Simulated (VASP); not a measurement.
All values below come from PBE GGA, VASP's PBE PAW potentials (set 64) (plane waves; VASP).

VASP ran on this input.

**INCAR**
```
SYSTEM  =  Yb
PREC  =  Accurate; ENCUT  =  520; LREAL  =  F
LASPH  =  T
EDIFF  =  1E-6; NELM  =  100; ALGO  =  Normal
LMAXMIX  =  6
ISMEAR  =  1; SIGMA  =  0.1
GGA  =  PE
IBRION  =  2; NSW  =  60; ISIF  =  3
EDIFFG  =  -0.01
LWAVE  =  F; LCHARG  =  F
```

File KPOINTS:
```
kpoints
0
gamma
  11 11 11
0 0 0
```

POSCAR:
```
Yb
1
    0.0000000000     2.7130384930     2.7130384930
    2.7130384930     0.0000000000     2.7130384930
    2.7130384930     2.7130384930     0.0000000000
Yb
1
Direct
  0.0000000000   0.0000000000   0.0000000000
```

POTCAR, in this order: Yb_2 (PBE.64 set). Program: vasp_std.

Output

**OUTCAR**
```
 ion  position               nearest neighbor table
   1  0.000  0.000  0.000-
  LATTYP: Found a face centered cubic cell.
 ALAT       =     5.4260769860
 Subroutine PRICEL returns:
 Original cell was already a primitive cell.
 Subroutine GETGRP returns: Found 48 space group operations
The static configuration has the point symmetry O_h .
The dynamic configuration has the point symmetry O_h .
 Subroutine INISYM returns: Found 48 space group operations
 Subroutine IBZKPT returns following result:
 Found     56 irreducible k-points:

 Following reciprocal coordinates:
            Coordinates               Weight
  0.000000  0.000000  0.000000      1.000000
  0.090909  0.000000  0.000000      8.000000
  0.181818  0.000000  0.000000      8.000000
  0.272727  0.000000  0.000000      8.000000
  0.363636  0.000000  0.000000      8.000000
  0.454545  0.000000  0.000000      8.000000
  0.090909  0.090909  0.000000      6.000000
  0.181818  0.090909  0.000000     24.000000
  0.272727  0.090909  0.000000     24.000000
  0.363636  0.090909  0.000000     24.000000
...
```

File OSZICAR:
```
       N       E                     dE             d eps       ncg     rms          rms(c)
DAV:   1     0.273254839406E+01    0.27325E+01   -0.43097E+03   944   0.860E+02
DAV:   2    -0.142556591368E+01   -0.41581E+01   -0.40529E+01  1136   0.485E+01
DAV:   3    -0.145467659369E+01   -0.29111E-01   -0.29108E-01  1344   0.457E+00
DAV:   4    -0.145473083081E+01   -0.54237E-04   -0.54235E-04  1184   0.150E-01
DAV:   5    -0.145473092419E+01   -0.93379E-07   -0.93350E-07  1240   0.480E-03    0.770E+00
DAV:   6    -0.146324058065E+01   -0.85097E-02   -0.11159E-03  1096   0.315E-01    0.461E+00
DAV:   7    -0.146803963566E+01   -0.47991E-02   -0.24098E-03  1104   0.490E-01    0.530E-02
DAV:   8    -0.146804455772E+01   -0.49221E-05   -0.55913E-05  1040   0.746E-02    0.151E-02
DAV:   9    -0.146804635682E+01   -0.17991E-05   -0.59252E-06  1272   0.250E-02    0.349E-03
DAV:  10    -0.146804540136E+01    0.95547E-06   -0.23852E-06   968   0.123E-02
   1 F= -.14680454E+01 E0= -.14680599E+01  d E =-.146805E+01
       N       E                     dE             d eps       ncg     rms          rms(c)
DAV:   1    -0.146811942432E+01   -0.73068E-04   -0.11066E-03   912   0.280E-01    0.334E-02
DAV:   2    -0.146807903048E+01    0.40394E-04   -0.33058E-05   928   0.526E-02    0.194E-02
DAV:   3    -0.146805999404E+01    0.19036E-04   -0.46522E-05  1008   0.557E-02    0.795E-03
DAV:   4    -0.146806008312E+01   -0.89087E-07   -0.42496E-07   600   0.733E-03
   2 F= -.14680601E+01 E0= -.14680794E+01  d E =-.146818E-04
```

### OUTCAR
```
------------------------ aborting loop because EDIFF is reached ----------------------------------------
  FORCE on cell =-STRESS in cart. coord.  units (eV):
  Direction    XX          YY          ZZ          XY          YZ          ZX
  --------------------------------------------------------------------------------------
  Total       -0.0054226     -0.0054226     -0.0054226     -0.0000000     -0.0000000      0.0000000
  in kB       -0.2178462     -0.2178462     -0.2178462     -0.0000000     -0.0000000      0.0000000
  external PRESSURE =      -0.2178462 kB  Pullay stress =       0.0000000 kB
  volume of cell :       39.88
      direct lattice vectors                 reciprocal lattice vectors
     0.000000000  2.711725059  2.711725059    -0.184384475  0.184384475  0.184384475
     2.711725059  0.000000000  2.711725059     0.184384475 -0.184384475  0.184384475
     2.711725059  2.711725059 -0.000000000     0.184384475  0.184384475 -0.184384475
 POSITION                                       TOTAL-FORCE (eV/Angst)
 -----------------------------------------------------------------------------------
      0.00000      0.00000      0.00000         0.000000      0.000000     -0.000000
 -----------------------------------------------------------------------------------
    total drift:                               -0.000000     -0.000000     -0.000000
  FREE ENERGIE OF THE ION-ELECTRON SYSTEM (eV)
  ---------------------------------------------------
  free  energy   TOTEN  =        -1.4680600831 eV

  energy  without entropy=       -1.4681181547  energy(sigma->0) =       -1.46807944

 reached required accuracy - stopping structural energy minimisation
```
(Selected blocks of OUTCAR.)

**CONTCAR**
```
Yb
   1.00000000000000
     0.0000000000000000    2.7117250586697494    2.7117250586697494
     2.7117250586697494    0.0000000000000000    2.7117250586697494
     2.7117250586697494    2.7117250586697494   -0.0000000000000000
  Yb
     1
Direct
     0.0000000000000000    0.0000000000000000    0.0000000000000000
```

File OUTCAR:
```
 val. band max:        1.4692577755   @ k =  -0.2727   0.4545   0.1818

 cond. band min:       1.5252119061   @ k =  -0.3636   0.2727   0.0909


 Fermi energy:         1.4830515282

 k-point     1 :       0.0000    0.0000    0.0000
  band No.  band energies     occupation
      1     -21.6708      2.00000
      2     -21.6708      2.00000
      3     -21.6708      2.00000
      4      -3.4683      2.00000
      5       4.4891      0.00000
      6       4.4891      0.00000
      7       4.4891      0.00000
      8       6.4961      0.00000

 k-point     2 :       0.0909    0.0000    0.0000
  band No.  band energies     occupation
      1     -21.6924      2.00000
      2     -21.6737      2.00000
      3     -21.6737      2.00000
      4      -3.2929      2.00000
      5       4.2092      0.00000
      6       4.5717      0.00000
      7       4.5717      0.00000
      8       6.3740      0.00000

 k-point     3 :       0.1818    0.0000    0.0000
  band No.  band energies     occupation
      1     -21.7498      2.00000
      2     -21.6815      2.00000
      3     -21.6815      2.00000
      4      -2.7872      2.00000
      5       3.5819      0.00000
      6       4.7102      0.00000
      7       4.7102      0.00000
      8       6.2363      0.00000

 k-point     4 :       0.2727    0.0000    0.0000
  band No.  band energies     occupation
      1     -21.8235      2.00000
      2     -21.6916      2.00000
      3     -21.6916      2.00000
      4      -2.0171      2.00000
      5       2.8856     -0.00000
      6       4.6418      0.00000
      7       4.6418      0.00000
      8       6.5218      0.00000

 k-point     5 :       0.3636    0.0000    0.0000
  band No.  band energies     occupation
      1     -21.8901      2.00000
      2     -21.7009      2.00000
      3     -21.7009      2.00000
      4      -1.1127      2.00000
      5       2.2324     -0.00000
      6       4.4283      0.00000
      7       4.4283      0.00000
...
```

The 4f electrons are frozen in the core of the lanthanide potential, so the 4f levels are missing from the bands. In divalent Yb this shell is full and carries no moment. The band edges above are taken only at the points of the 11×11×11 mesh, so the small gap between them is no sign of an insulator: fcc Yb is a metal.

The compound is Yb in the fcc structure. This run relaxes it. Symmetry was kept, so distortions that lower it aren't found. The start is the result of an earlier pass.
